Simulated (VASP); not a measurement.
Calculation: vdW-DF2, VASP's PBE PAW potentials (set 64) (plane waves; VASP).

Input for VASP

POSCAR:
```
CoGa
1
    2.9506644346     0.0000000000     0.0000000000
    0.0000000000     2.9506644346     0.0000000000
    0.0000000000     0.0000000000     2.9506644346
Ga Co
1 1
Direct
  0.5000000000   0.5000000000   0.5000000000
  0.0000000000   0.0000000000   0.0000000000
```

### KPOINTS
```
k-points along high-symmetry lines
15
Line-mode
Reciprocal
  0.000000   0.000000   0.000000 ! GAMMA
  0.000000   0.500000   0.000000 ! X

  0.000000   0.500000   0.000000 ! X
  0.500000   0.500000   0.000000 ! M

  0.500000   0.500000   0.000000 ! M
  0.000000   0.000000   0.000000 ! GAMMA

  0.000000   0.000000   0.000000 ! GAMMA
  0.500000   0.500000   0.500000 ! R

  0.500000   0.500000   0.500000 ! R
  0.000000   0.500000   0.000000 ! X

  0.500000   0.500000   0.500000 ! R
  0.500000   0.500000   0.000000 ! M
```

**INCAR**
```
# general
SYSTEM  =CoGa
PREC    =Accurate
ENCUT   =520
LREAL   =.FALSE.
LASPH   =.TRUE.
ICHARG  =11

# electronic loop
EDIFF   =1E-7
NELM    =100
ALGO    =Normal
LMAXMIX =4

# smearing
ISMEAR  =0
SIGMA   =0.05

# functional
GGA     =ML
LUSE_VDW=.TRUE.
AGGAC   =0.0
ZAB_VDW =-1.8867

# output
LWAVE   =.FALSE.
LCHARG  =.FALSE.
LORBIT  =11
```

POTCAR, in this order: Ga_d Co (PBE.64 set). Program: vasp_std. Read from the step before: CHGCAR.

Output of the run:

### OSZICAR
```
       N       E                     dE             d eps       ncg     rms          rms(c)
DAV:   1     0.109688764046E+03    0.10969E+03   -0.11030E+04  2820   0.261E+03
DAV:   2     0.348382277502E+01   -0.10620E+03   -0.10359E+03  2742   0.358E+02
DAV:   3    -0.191282433279E+01   -0.53966E+01   -0.53430E+01  3309   0.845E+01
DAV:   4    -0.199884008443E+01   -0.86016E-01   -0.83922E-01  3578   0.966E+00
DAV:   5    -0.200160817072E+01   -0.27681E-02   -0.27680E-02  3616   0.140E+00
DAV:   6    -0.200172118100E+01   -0.11301E-03   -0.11301E-03  3828   0.219E-01
DAV:   7    -0.200172231385E+01   -0.11328E-05   -0.11322E-05  3727   0.227E-02
DAV:   8    -0.200172232976E+01   -0.15908E-07   -0.16163E-07  2810   0.267E-03
   1 F= -.20017223E+01 E0= -.20010340E+01  d E =-.137670E-02
```

OUTCAR:
```
 val. band max:        8.8681218111   @ k =   0.4643   0.4643   0.4643

 cond. band min:       8.9089334099   @ k =   0.3214   0.5000   0.0000



 k-point     1 :       0.0000    0.0000    0.0000
  band No.  band energies     occupation
      1      -6.3449      2.00000
      2      -6.3449      2.00000
      3      -6.0677      2.00000
      4      -6.0677      2.00000
      5      -6.0677      2.00000
      6      -2.5322      2.00000
      7       6.6851      2.00000
      8       6.6851      2.00000
      9       8.2094      2.00000
     10       8.2094      2.00000
     11       8.2094      2.00000
     12      13.8705      0.00000
     13      13.8705      0.00000
     14      13.8705      0.00000
     15      19.7132      0.00000

 k-point     2 :       0.0000    0.0357    0.0000
  band No.  band energies     occupation
      1      -6.3444      2.00000
      2      -6.3420      2.00000
      3      -6.0687      2.00000
      4      -6.0687      2.00000
      5      -6.0675      2.00000
      6      -2.5095      2.00000
      7       6.6820      2.00000
      8       6.6877      2.00000
      9       8.1949      2.00000
     10       8.1949      2.00000
     11       8.2095      2.00000
     12      13.6646      0.00000
     13      13.9099      0.00000
     14      13.9099      0.00000
     15      19.7576      0.00000

 k-point     3 :       0.0000    0.0714    0.0000
  band No.  band energies     occupation
      1      -6.3430      2.00000
      2      -6.3337      2.00000
      3      -6.0717      2.00000
      4      -6.0717      2.00000
      5      -6.0668      2.00000
      6      -2.4413      2.00000
      7       6.6705      2.00000
      8       6.6952      2.00000
      9       8.1528      2.00000
     10       8.1528      2.00000
     11       8.2099      2.00000
     12      13.1350      0.00000
     13      14.0267      0.00000
     14      14.0267      0.00000
     15      19.7883      0.00000

...
```

The density is held fixed in this step, so its total energy and stress have no physical meaning.

The compound is CoGa in the CsCl type structure. It is a metal in this run: the band edges printed above are only the sampled levels next to the Fermi level, and the space between them is no band gap. It was relaxed first, which changed the volume by +8 %. The run is not spin-polarised, so no magnetic state was tried.
